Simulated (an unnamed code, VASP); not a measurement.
# Sr6Li in VASP and in the unnamed code

```
CELL_PARAMETERS angstrom
5.63832 0.00000 0.00000
0.00000 5.63832 0.00000
0.00000 0.00000 5.63832
ATOMIC_POSITIONS crystal
Li 0.00000 0.00000 0.00000
Sr 0.80012 0.50000 0.50000
Sr 0.19988 0.50000 0.50000
Sr 0.50000 0.50000 0.80012
Sr 0.50000 0.50000 0.19988
Sr 0.50000 0.19988 0.50000
Sr 0.50000 0.80012 0.50000
```

Change from the starting cell: species swapped into the LaB6 type (Pm-3m, No. 221).

Alike in both runs: task relaxation of cell and atoms; functional PBE; k mesh 4 × 4 × 4; occupations gaussian, width 0.1 eV; no spin polarisation.

|  | VASP | unnamed code |
| --- | --- | --- |
| version | VASP 6.6.1 | unnamed code |
| potentials or method | VASP PAW PBE potentials, release 64 (Li_sv, Sr_sv) | scalar-relativistic, plane waves, PAW |
| plane-wave cutoff (eV) | 600 | 420 |
| valence electrons in the cell | 63 | 63 |

The unnamed code gave:

| Item | Value |
| --- | --- |
| gap on the k mesh at the Fermi level, each at its own relaxed structure (eV) | none |
| relaxed volume (Å³/atom) | 138.69 |
| relaxed cell length with the largest relative difference (Å) | 9.902 |
| energy change over the relaxation (meV/atom) | -3965 |

Task: Estimate VASP's values.

Result: gap on the k mesh at the Fermi level, each at its own relaxed structure (eV): none; relaxed volume (Å³/atom): 120.03; relaxed cell length with the largest relative difference (Å): 9.436; energy change over the relaxation (meV/atom): -3925.

A gap of «none» marks a metal or a gap that the smearing closes. One of these differences is far larger than is usual between the two programs; its cause wasn't traced.

Caveats: the cutoff is under 1.25 times the usual one of these potentials, so pressure, stress and relaxed cells hold a basis-set (Pulay) error (VASP); the volume moved by over 15 %.

Run times:

- unnamed code: 215 s of wall time on 1 thread of an Arm Neoverse V2, started by `dft run input.yaml --threads 1 --pin off --max-ram 2048MiB --backend cpu --events-out ev --progress --plain --runs-dir out`.

Each time is that of a single run on a shared host, so it is rough. The unnamed code's time covers its whole relaxation, of 21 steps. The unnamed code was a development build.
